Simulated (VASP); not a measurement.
Method: revPBE GGA, VASP's PBE PAW potentials (set 64) (plane waves; VASP).

VASP input:

File KPOINTS:
```
Automatic mesh
0
Gamma
8 8 8
0 0 0
```

### POSCAR
```
Mg2Sn
1
    0.0000000000     3.4970265217     3.4970265217
    3.4970265217     0.0000000000     3.4970265217
    3.4970265217     3.4970265217     0.0000000000
Mg Sn
2 1
Direct
  0.2500000000   0.2500000000   0.2500000000
  0.7500000000   0.7500000000   0.7500000000
  0.0000000000   0.0000000000   0.0000000000
```

### INCAR
```
SYSTEM = Mg2Sn
PREC = Accurate
ENCUT = 520
EDIFF = 1E-7
NELM = 100
ALGO = Normal
LREAL = .FALSE.
LASPH = .TRUE.
ISMEAR = 1
SIGMA = 0.1
GGA = RE
LMAXMIX = 4
LWAVE = .FALSE.
LCHARG = .FALSE.
ISIF = 2
```

POTCAR, in this order: Mg Sn_d (PBE.64 set). Program: vasp_std.

Unless said otherwise, spin-orbit coupling is left out, though it shifts the bands of the heavy elements here.

Question: Estimate the energy per atom (σ→0), pressure, band gap (on the k-mesh).

Answer: 
The energy per atom (σ→0) is -2.263 eV/atom and the band gap (on the k-mesh) comes out as none (metal, semimetal or under 0.01 eV). The pressure comes out as -2.00 GPa.

OSZICAR:
```
...
DAV:   8    -0.678988339397E+01   -0.28028E-02   -0.18332E-02   864   0.184E+00    0.169E-01
DAV:   9    -0.679032489411E+01   -0.44150E-03   -0.19184E-03   934   0.555E-01    0.378E-02
DAV:  10    -0.679033900031E+01   -0.14106E-04   -0.17254E-04   819   0.936E-02    0.182E-02
DAV:  11    -0.679039150845E+01   -0.52508E-04   -0.12707E-04   789   0.952E-02    0.142E-02
DAV:  12    -0.679039276652E+01   -0.12581E-05   -0.57862E-06   952   0.236E-02    0.102E-02
DAV:  13    -0.679039316465E+01   -0.39813E-06   -0.27600E-06   824   0.182E-02    0.146E-03
DAV:  14    -0.679039321983E+01   -0.55174E-07   -0.13786E-07   837   0.342E-03
   1 F= -.67903932E+01 E0= -.67903013E+01  d E =-.275873E-03
```

The compound is Mg2Sn in the antifluorite structure. This cell is one point of a volume scan, at 1.06 of the reference volume.
